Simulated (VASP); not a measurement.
Input of a VASP 6.6.1 run:

Contents of INCAR:

```
SYSTEM = SmS
PREC = Accurate
ENCUT = 520
EDIFF = 1E-7
ISMEAR = 0
SIGMA = 0.05
LREAL = .FALSE.
LASPH = .TRUE.
NELM = 100
ALGO = Normal
ISIF = 2
LWAVE = .FALSE.
LCHARG = .FALSE.
ISPIN = 2
MAGMOM = 5 -5 0 0
LORBIT = 11
LMAXMIX = 6
LDAU = .TRUE.
LDAUTYPE = 2
LDAUL = 3 -1
LDAUU = 2 0
LDAUJ = 0 0
LDAUPRINT = 1
GGA = PS
```

File KPOINTS:

```
Automatic mesh
0
G
  5 3 5
  0 0 0
```

The input POSCAR:

```
SmS
1.0
    2.0107281300      3.4826832800      0.0000000000
   -6.0321843900      3.4826832800      0.0000000000
    0.0000000000      0.0000000000      3.9247420700
Sm S
2 2
Direct
    0.0000000000      0.0000000000      0.0000000000
    0.5000000000      0.5000000000      0.0000000000
    0.5000000000      0.8333333333      0.5000000000
    0.0000000000      0.3333333333      0.5000000000
```

Potentials or basis: VASP PAW PBE potentials, release 64 (Sm, S).

The run is started by

```console
$ cat potpaw_PBE.64/Sm/POTCAR potpaw_PBE.64/S/POTCAR > POTCAR
$ mpirun -np 1 vasp_std > vasp.out
```

Predict the largest force.

0.006 eV/Å.

What does it give for the site moments?

Sm +5.62, -5.62; S -0.02, +0.02 μB.

Estimate the pressure.

-5.1 GPa.

Forces in eV/Å, atoms in the order of the input:
```
Sm  -0.005  0.003  0.000
Sm  -0.005  0.003  0.000
S    0.005 -0.003  0.000
S    0.005 -0.003  0.000
```

Caveat: the magnetic or orbital state may not be the lowest; the PAW data sets were made with another functional, which shifts forces and pressure a little. The state reached can hang on the start; a lower one may exist.

The PBEsol+U single point behind this (4 atoms in its input) took 2.5 min of wall time on one MPI rank of Intel Xeon 6975P-C (Granite Rapids). The host was shared with other jobs.
